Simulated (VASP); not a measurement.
Computed with HSE06 screened hybrid, VASP's PBE PAW potentials (set 64) (plane waves; VASP 6.6.1).

VASP input:

KPOINTS_OPT:
```
named points and PBE's band edges
8
Reciprocal
  0.000000   0.000000   0.000000 1 ! GAMMA
  0.000000   0.000000   0.500000 1 ! A
  0.333330   0.333330   0.000000 1 ! K
  0.333330   0.333330   0.500000 1 ! H
  0.500000   0.000000   0.000000 1 ! M
  0.500000   0.000000   0.500000 1 ! L
  0.055560   0.000000   0.000000 1 ! near an edge
  0.444440   0.000000   0.500000 1 ! near an edge
```

### POSCAR
```
Li2HfN2
1
    3.2514074548     0.0000000000     0.0000000000
   -1.6257037274     2.8158012968     0.0000000000
    0.0000000000     0.0000000000     5.4491952152
Li Hf N
2 1 2
Direct
  0.6666670000   0.3333330000   0.3826145675
  0.3333330000   0.6666670000   0.6173854325
  1.0000000000   0.0000000000   1.0000000000
  0.6666670000   0.3333330000   0.7787686127
  0.3333330000   0.6666670000   0.2212313873
```

### INCAR
```
AEXX=0.25
ALGO=Normal
EDIFF=1E-6
ENCUT=500
GGA=PE
HFSCREEN=0.2
ISIF=2
ISMEAR=0
ISYM=3
LASPH=.True.
LCHARG=.False.
LHFCALC=.True.
LMAXMIX=6
LREAL=.False.
LWAVE=.False.
NELM=60
PREC=Accurate
PRECFOCK=Fast
SIGMA=0.05
SYSTEM=Li2HfN2
```

KPOINTS:
```
Automatic mesh
0
gamma
6 6 4
0 0 0
```

POTCAR, in this order: Li_sv Hf_pv N (PBE.64 set). Program: vasp_std. Read from the step before: WAVECAR.

Unless said otherwise, spin-orbit coupling is left out, though it shifts the bands of the heavy elements here.

Q: Predict the energy per atom (σ→0), pressure, largest force, band gap (over the mesh, the named points and PBE's band edges).

A: 
```json
{
 "energy per atom (σ→0)": "-8.470 eV/atom",
 "band gap (over the mesh, the named points and PBE's band edges)": "2.94 eV",
 "pressure": "-4.26 GPa",
 "largest_force": "0.311 eV/Å"
}
```

OSZICAR:
```
...
DAV:   4    -0.423525608453E+02    0.45662E-03   -0.15527E-03  1001   0.288E-01    0.103E+00
DAV:   5    -0.423523613227E+02    0.19952E-03   -0.41989E-04  1106   0.143E-01    0.608E-01
DAV:   6    -0.423523217374E+02    0.39585E-04   -0.80776E-05  1127   0.718E-02    0.359E-01
DAV:   7    -0.423523070823E+02    0.14655E-04   -0.16524E-05  1117   0.316E-02    0.218E-01
DAV:   8    -0.423523040514E+02    0.30308E-05   -0.58085E-06  1003   0.169E-02    0.134E-01
DAV:   9    -0.423523037984E+02    0.25301E-06   -0.10422E-06   441   0.927E-03
   1 F= -.42352304E+02 E0= -.42352304E+02  d E =-.500711E-15
       N       E                     dE             ncg
```

The structure comes from a computed database's Li2HfN2 entry (P-3m1); how it stands against other phases isn't given here. It was relaxed first with PBE, not HSE06, so a pressure and forces remain here.
